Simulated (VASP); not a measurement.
Energy against volume of TlBr (CsCl type). Level of theory: optB86b-vdW, VASP's PBE PAW potentials (set 64) (plane waves; VASP 6.6.1). Settings: 520 eV cut-off, 7×7×7 Γ-centred mesh, Gaussian smearing of 0.050 eV, potentials Tl_d Br.

| V (Å³/atom) | E (eV/atom) |
|---|---|
| 29.243 | -0.43045 |
| 30.176 | -0.43819 |
| 31.109 | -0.44057 |
| 32.042 | -0.43850 |

Task: Fit these four points and predict the energy of the run at 32.976 Å³/atom.

Result: A cubic in V^(−2/3), the third-order Birch-Murnaghan form, passes through the four points with V0 = 31.11 Å³/atom and B0 = 25 GPa, and gives -0.4327 eV/atom there. The run gave -0.4327 eV/atom, +0.0 meV/atom from the fit; all five points give B0 = 25 GPa.

The compound is TlBr in the CsCl type structure. It was relaxed first.
